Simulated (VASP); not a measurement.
VASP runs on Ho (hcp) share one base input (PBE GGA, plane waves, VASP's PBE PAW potentials (set 64)) and change the settings named in each case.

**INCAR**
```
# general
SYSTEM  = Ho
PREC    = Accurate
ENCUT   = 400
LREAL   = .FALSE.
LASPH   = .TRUE.

# electronic loop
EDIFF   = 1E-6
NELM    = 100
ALGO    = Normal
LMAXMIX = 6

# smearing
ISMEAR  = 1
SIGMA   = 0.1

# functional
GGA     = PE

# ions
ISIF    = 2

# output
LWAVE   = .FALSE.
LCHARG  = .FALSE.
```

File POSCAR:
```
Ho
3.6266220
  0.4842451185  -0.8749323751   0.0000000000
  0.4842451185   0.8749323751   0.0000000000
  0.0000000000   0.0000000000   1.5864286380
Ho
2
Cart
  0.4842451185   0.2916447083   0.3966071595
  0.5087188667  -0.2916447083   1.1898214785
```

### KPOINTS
```
Automatic
0
G
 11 11 6
0 0 0
```

POTCAR, in this order: Ho_3 (PBE.64 set). Program: vasp_std.

```json
[
 {"change": "base run", "E(σ→0) (eV/atom)": "-4.5017", "largest force (eV/Å)": "0.115", "−TS (eV)": "0.0015"},
 {"change": "ISMEAR = 0, NELECT = 17.5, SIGMA = 0.05", "E(σ→0) (eV/atom)": "-5.2169", "largest force (eV/Å)": "0.157", "−TS (eV)": "-0.0047"},
 {"change": "ISMEAR = 0, NELECT = 17.9, SIGMA = 0.05", "E(σ→0) (eV/atom)": "-4.6453", "largest force (eV/Å)": "0.131", "−TS (eV)": "-0.0035"},
 {"change": "ISMEAR = 0, NELECT = 17.98, SIGMA = 0.05", "E(σ→0) (eV/atom)": "-4.5306", "largest force (eV/Å)": "0.121", "−TS (eV)": "-0.0036"},
 {"change": "ISMEAR = 0, NELECT = 18.02, SIGMA = 0.05", "E(σ→0) (eV/atom)": "-4.4730", "largest force (eV/Å)": "0.114", "−TS (eV)": "-0.0039"},
 {"change": "ISMEAR = 0, NELECT = 18.1, SIGMA = 0.05", "E(σ→0) (eV/atom)": "-4.3578", "largest force (eV/Å)": "0.100", "−TS (eV)": "-0.0046"},
 {"change": "ISMEAR = 0, NELECT = 18.5, SIGMA = 0.05", "E(σ→0) (eV/atom)": "-3.7829", "largest force (eV/Å)": "0.065", "−TS (eV)": "-0.0053"}
]
```
 Charged cells carry a uniform compensating background, and their total energies depend on the zero chosen for the average potential, so their differences aren't ionisation energies or electron affinities. The 4f electrons are frozen in the core of the lanthanide potential, so the 4f levels and their magnetism are missing.

Left out are runs that ran out of time, are held back, or changed the cell or the kind of run, fixed moments of cells without a moment, rows past the twelfth, gaps on odd meshes, pressures of charged cells and columns that move by less than the noise.

The compound is Ho in the hcp structure. The cell was not relaxed at this level, it is distorted from the ideal structure.
